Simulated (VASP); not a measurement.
Input:

```
MoS2
1.0
    1.60147    -2.77383     0.00000
    1.60147     2.77383     0.00000
    0.00000     0.00000    16.22309
Mo S
2 4
Direct
  0.33333   0.66667   0.25000
  0.66667   0.33333   0.75000
  0.33333   0.66667   0.84628
  0.66667   0.33333   0.34628
  0.66667   0.33333   0.15372
  0.33333   0.66667   0.65372
```

Computed with revPBE GGA, VASP's PBE PAW potentials (set 64) (plane waves; VASP). Settings: 520 eV cut-off, 9×9×2 Γ-centred mesh, tetrahedra with Blöchl corrections, potentials Mo_sv S.

Without a dispersion term in the relaxation, distances and binding between the weakly bound layers, chains or molecules are unreliable, and so is what depends on them.

### Question
Tabulate the total density of states (states/eV per cell) against energy (eV; zero at the valence-band maximum or, without a gap, the Fermi level), up to the lower conduction band at about 2.3 eV. The run has only five empty bands, so its density of states is incomplete at higher energies.

### Answer

(E (eV), DOS (states/eV)): (-9.93, 0.00); (-9.51, 0.00); (-9.20, 0.00); (-8.78, 0.00); (-8.37, 0.00); (-8.05, 0.00); (-7.64, 0.00); (-7.32, 0.00); (-6.91, 0.00); (-6.49, 0.00); (-6.18, 0.00); (-5.76, 1.26); (-5.34, 6.29); (-5.03, 5.10); (-4.61, 2.17); (-4.20, 2.29); (-3.88, 9.80); (-3.47, 2.27); (-3.05, 5.81); (-2.74, 3.09); (-2.32, 1.96); (-2.01, 9.98); (-1.59, 4.18); (-1.17, 3.72); (-0.86, 8.72); (-0.44, 3.52); (-0.03, 0.10); (0.29, 0.00); (0.70, 0.00); (1.12, 0.00); (1.43, 0.06); (1.85, 5.90); (2.27, 9.17)
Within 2 eV below the valence-band maximum the largest weight inside VASP's projection spheres is Mo d, then S p.

The compound is MoS2 in the 2H layered structure. It was relaxed first, which changed the volume by +36 %.
